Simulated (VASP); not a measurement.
Method: LDA (Ceperley-Alder, Perdew-Zunger), VASP's LDA PAW potentials (set 64) (plane waves; VASP 6.6.1).

The input files of a VASP run:

### POSCAR
```
Cs
1
   -3.0554900000     3.0554900000     3.0554900000
    3.0554900000    -3.0554900000     3.0554900000
    3.0554900000     3.0554900000    -3.0554900000
Cs
1
Direct
  0.0000000000   0.0000000000   0.0000000000
```

INCAR:
```
# general
SYSTEM  = Cs
PREC    = Accurate
ENCUT   = 300
LREAL   = .FALSE.   # projection in real space or not
LASPH   = .TRUE.

# electronic loop
EDIFF   = 1E-6   # SCF stop (eV)
NELM    = 100   # most electronic steps
ALGO    = Normal
LMAXMIX = 4   # l cut-off of mixed one-centre charges

# smearing
ISMEAR  = -1   # Fermi-Dirac
SIGMA   = 0.136   # width (eV)

# ions
ISIF    = 2

# output
LWAVE   = .FALSE.
LCHARG  = .FALSE.
```

KPOINTS:
```
Automatic mesh
0
Gamma
5 5 5
0 0 0
```

POTCAR, in this order: Cs_sv (LDA.64 set). Program: vasp_std.

The resulting files:

File OUTCAR:
```
 ion  position               nearest neighbor table
   1  0.000  0.000  0.000-
  LATTYP: Found a body centered cubic cell.
 ALAT       =     6.1109800000
 Subroutine PRICEL returns:
 Original cell was already a primitive cell.
 Subroutine GETGRP returns: Found 48 space group operations
The static configuration has the point symmetry O_h .
The dynamic configuration has the point symmetry O_h .
 Subroutine INISYM returns: Found 48 space group operations
 Subroutine IBZKPT returns following result:
 Found     10 irreducible k-points:

 Following reciprocal coordinates:
            Coordinates               Weight
  0.000000  0.000000  0.000000      1.000000
  0.200000  0.000000  0.000000     12.000000
  0.400000  0.000000  0.000000     12.000000
  0.200000  0.200000  0.000000     24.000000
  0.400000  0.200000  0.000000     24.000000
  0.200000  0.200000  0.200000      8.000000
 -0.200000  0.200000  0.200000      6.000000
 -0.400000  0.400000  0.200000     24.000000
 -0.400000 -0.400000  0.200000      8.000000
 -0.400000  0.400000  0.400000      6.000000
   k-points           NKPTS =     10   k-points in BZ     NKDIM =     10   number of bands    NBANDS=      8
   number of dos      NEDOS =    301   number of ions     NIONS =      1
   total plane-waves  NPLWV =  27000
   dimension x,y,z NGX =    30 NGY =   30 NGZ =   30
   dimension x,y,z NGXF=    60 NGYF=   60 NGZF=   60
   ions per type =               1
   PREC   = accura    normal or accurate (medium, high low for compatibility)
   ISTART =      0    job   : 0-new  1-cont  2-samecut
   ICHARG =      2    charge: 1-file 2-atom 10-const
   ISPIN  =      1    spin polarized calculation?
   LNONCOLLINEAR =      F non collinear calculations
   LSORBIT =      F    spin-orbit coupling
   INIWAV =      1    electr: 0-lowe 1-rand  2-diag
   ENCUT  =  300.0 eV  22.05 Ry    4.70 a.u.   7.47  7.47  7.47*2*pi/ulx,y,z
   NELM   =    100;   NELMIN=  2; NELMDL= -5     # of ELM steps
   EDIFF  = 0.1E-05   stopping-criterion for ELM
   LREAL  =      F    real-space projection
   NLSPLINE    = F    spline interpolate recip. space projectors
   LMAXMIX     =    4 max onsite mixed and CHGCAR
   VOSKOWN=      0    Vosko Wilk Nusair interpolation
   EDIFFG = 0.1E-04   stopping-criterion for IOM
   NSW    =      0    number of steps for IOM
   NBLOCK =      1;   KBLOCK =      1    inner block; outer block
   IBRION =     -1    ionic relax: 0-MD 1-quasi-New 2-CG
   NFREE  =      0    steps in history (QN), initial steepest desc. (CG)
   ISIF   =      2    stress and relaxation
   ISYM   =      2    0-nonsym 1-usesym 2-fastsym
   TEIN   =    0.0    initial temperature
   TEBEG  =    0.0;   TEEND  =   0.0 temperature during run
   SMASS  =  -3.00    Nose mass-parameter (am)
   PSTRESS=    0.0 pullay stress
   NELECT =       9.0000    total number of electrons
   EFERMI =   0.00;   METHOD = LEGACY
   ISMEAR =    -1;   SIGMA  =   0.14  broadening in eV -4-tet -1-fermi 0-gaus
   IALGO  =     38    algorithm
   LDIAG  =      T    sub-space diagonalisation (order eigenvalues)
   IMIX   =      4    mixing-type and parameters
     AMIX     =   0.40;   BMIX     =  1.00
     AMIX_MAG =   1.60;   BMIX_MAG =  1.00
     AMIN     =   0.10
   GGA     = CA    functional components
   VOSKOWN =     0    Vosko Wilk Nusair interpolation
   LHFCALC =     F    Hartree Fock is set to
   LHFONE  =     F    Hartree Fock one center treatment
   AEXX    =    0.0000 exact exchange contribution
   IVDW    =     0    specifies the selected vdW correction
   LEPSILON=     F    determine dielectric tensor
   LRPA    =     F    only Hartree local field effects (RPA)
  energy-cutoff  :      300.00
  volume of cell :      114.10
...
```

### OSZICAR
```
       N       E                     dE             d eps       ncg     rms          rms(c)
DAV:   1     0.451896114268E+02    0.45190E+02   -0.22655E+03   160   0.523E+02
DAV:   2     0.303642691371E+01   -0.42153E+02   -0.42027E+02   200   0.108E+02
DAV:   3    -0.959944318577E+00   -0.39964E+01   -0.39955E+01   160   0.390E+01
DAV:   4    -0.101451360100E+01   -0.54569E-01   -0.54568E-01   296   0.567E+00
DAV:   5    -0.101455126527E+01   -0.37664E-04   -0.37664E-04   200   0.981E-02    0.129E-01
DAV:   6    -0.101403467756E+01    0.51659E-03   -0.13417E-03   272   0.197E-01    0.806E-02
DAV:   7    -0.101404160676E+01   -0.69292E-05   -0.24708E-03   208   0.268E-01    0.342E-02
DAV:   8    -0.101408097406E+01   -0.39367E-04   -0.72791E-05   256   0.628E-02    0.314E-03
DAV:   9    -0.101408162642E+01   -0.65236E-06   -0.10542E-06   224   0.537E-03
   1 F= -.10140816E+01 E0= -.98085087E+00  d E =-.664615E-01
```

File OUTCAR:
```
------------------------ aborting loop because EDIFF is reached ----------------------------------------
  FORCE on cell =-STRESS in cart. coord.  units (eV):
  Direction    XX          YY          ZZ          XY          YZ          ZX
  --------------------------------------------------------------------------------------
  Total       -0.2593887     -0.2593887     -0.2593887     -0.0000000      0.0000000     -0.0000000
  in kB       -3.6421600     -3.6421600     -3.6421600     -0.0000000      0.0000000     -0.0000000
  external PRESSURE =      -3.6421600 kB  Pullay stress =       0.0000000 kB
  volume of cell :      114.10
      direct lattice vectors                 reciprocal lattice vectors
    -3.055490000  3.055490000  3.055490000     0.000000000  0.163639874  0.163639874
     3.055490000 -3.055490000  3.055490000     0.163639874  0.000000000  0.163639874
     3.055490000  3.055490000 -3.055490000     0.163639874  0.163639874  0.000000000
 POSITION                                       TOTAL-FORCE (eV/Angst)
 -----------------------------------------------------------------------------------
      0.00000      0.00000      0.00000         0.000000     -0.000000      0.000000
 -----------------------------------------------------------------------------------
    total drift:                               -0.000000     -0.000000      0.000000
  FREE ENERGIE OF THE ION-ELECTRON SYSTEM (eV)
  ---------------------------------------------------
  free  energy   TOTEN  =        -1.0140816264 eV

  energy  without entropy=       -0.9476201097  energy(sigma->0) =       -0.98085087
```
(Selected blocks of OUTCAR.)

### OUTCAR
```
 val. band max:        0.0381252683   @ k =   0.4000   0.0000   0.0000

 cond. band min:       0.4060427635   @ k =  -0.4000   0.4000   0.2000


 Fermi energy:         0.3016445350

 k-point     1 :       0.0000    0.0000    0.0000
  band No.  band energies     occupation
      1     -23.5129      2.00000
      2     -10.2473      2.00000
      3     -10.2473      2.00000
      4     -10.2473      2.00000
      5      -1.3862      1.99999
      6       2.7290      0.00000
      7       2.7290      0.00000
      8       2.7290      0.00000

 k-point     2 :       0.2000    0.0000    0.0000
  band No.  band energies     occupation
      1     -23.5104      2.00000
      2     -10.2987      2.00000
      3     -10.2641      2.00000
      4     -10.2472      2.00000
      5      -0.9534      1.99980
      6       2.2625      0.00000
      7       2.3704      0.00000
      8       3.1726      0.00000

 k-point     3 :       0.4000    0.0000    0.0000
  band No.  band energies     occupation
      1     -23.5064      2.00000
      2     -10.3788      2.00000
      3     -10.2910      2.00000
      4     -10.2473      2.00000
      5       0.0381      1.74819
      6       1.4348      0.00048
      7       1.9640      0.00001
      8       3.5105      0.00000

 k-point     4 :       0.2000    0.2000    0.0000
  band No.  band energies     occupation
      1     -23.5071      2.00000
      2     -10.3522      2.00000
      3     -10.2868      2.00000
      4     -10.2585      2.00000
      5      -0.1978      1.95042
      6       1.6972      0.00007
      7       1.9533      0.00001
      8       3.3549      0.00000

 k-point     5 :       0.4000    0.2000    0.0000
  band No.  band energies     occupation
      1     -23.5052      2.00000
      2     -10.3744      2.00000
      3     -10.3148      2.00000
      4     -10.2616      2.00000
      5       0.6653      0.12908
      6       1.2191      0.00235
      7       1.6828      0.00008
...
```

Cs is a metal: the printed valence and conduction band edges both lie in the half-filled band 5, and the space between them comes from the coarse 5×5×5 mesh, not from a gap. Unless said otherwise, spin-orbit coupling is left out, though it shifts the bands of the heavy elements here.

The structure is a typed Cs crystal (Im-3m). The cell was not relaxed at this level. The run is one of a series of settings (GGA removed, POTCAR Cs_sv (LDA.64 set) against the base run), some of them coarse on purpose.
